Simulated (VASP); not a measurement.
Crystal: InSbO2.

```xyz
8
Lattice="3.8000 -3.9000 0.0000 3.8000 3.9000 0.0000 -3.1543 0.0000 4.7477" Properties=species:S:1:pos:R:3 pbc="T T T"
In    3.0114   -0.7020    1.1869
In    1.4343    0.7020    3.5607
Sb    1.4343   -3.1200    3.5607
Sb    3.0114    3.1200    1.1869
O    -0.9190   -0.6006    3.3851
O     3.7875   -0.6006    3.7364
O     0.6581    0.6006    1.0112
O     5.3647    0.6006    1.3626
```

The cell was built by a generator and needn't be a form met in nature.

* Program: VASP 6.6.1
* Task: relaxation of cell and atoms
* Functional: PBE
* Potentials or basis: VASP PAW PBE potentials, release 64 (In_d, Sb, O)
* Cutoff: 520 eV
* k mesh: 3 × 3 × 3
* Occupations: gaussian, width 0.15 eV
* Spin: no spin polarisation

At the start: pressure 6.6 GPa; volume 17.59 Å³/atom.

Problem. Where does the relaxation end?

Solution. Over 20 steps the energy falls by 74.8 meV/atom and the volume is 19.41 Å³/atom (+10.3 %); space group C2/c (No. 15, to 0.05 Å).

The path:
```csv
step,energy change (eV),largest force (eV/Å),pressure (GPa),volume (Å³)
1,0.0000,0.5970,6.56,140.72
2,-0.2078,1.4418,-3.61,155.85
3,-0.2548,0.8604,-0.81,150.92
4,-0.4296,0.3049,-0.04,154.10
5,-0.4453,0.3874,0.23,155.10
6,-0.4461,0.4993,0.32,155.41
7,-0.5058,0.1973,-0.84,157.70
8,-0.5143,0.2622,-1.32,158.63
9,-0.5409,0.5038,0.71,155.79
10,-0.5413,0.4525,0.44,156.15
11,-0.5618,0.2259,0.12,155.51
12,-0.5628,0.2367,0.01,155.41
13,-0.5630,0.2621,-0.23,155.22
14,-0.5742,0.1857,0.29,154.11
15,-0.5747,0.1931,0.41,153.85
16,-0.5824,0.2574,-0.26,154.68
17,-0.5825,0.2722,-0.26,154.74
18,-0.5895,0.1143,-0.15,154.74
19,-0.5931,0.0990,0.21,154.73
20,-0.5983,0.0695,0.07,155.25
```

Final structure:
```yaml
crystal:
  lattice:
    - [4.19925, -3.93620, 0.12633]
    - [4.19925, 3.93620, 0.12633]
    - [-3.30803, 0.00000, 4.59681]
  atoms:
    - { symbol: In, position: [0.60996, 0.39004, 0.25000] }
    - { symbol: In, position: [0.39004, 0.60996, 0.75000] }
    - { symbol: Sb, position: [0.89495, 0.10505, 0.75000] }
    - { symbol: Sb, position: [0.10505, 0.89495, 0.25000] }
    - { symbol: O, position: [0.22724, 0.11459, 0.71508] }
    - { symbol: O, position: [0.88541, 0.77276, 0.78492] }
    - { symbol: O, position: [0.11459, 0.22724, 0.21508] }
    - { symbol: O, position: [0.77276, 0.88541, 0.28492] }
```

Caveat: the k mesh is coarse (spacing up to 0.44 Å⁻¹), so the values aren't converged; the relaxation stopped at a loose force limit of 0.08 eV/Å, so its end isn't a converged minimum.

Time and hardware: the PBE cell relaxation behind this (8 atoms in its input) took 3.9 min on 2 MPI ranks of Intel Xeon Platinum 8259CL (Skylake/Cascade Lake). Command: `mpirun -np 2 vasp_std > vasp.out`. The host was shared, so the time is rough.
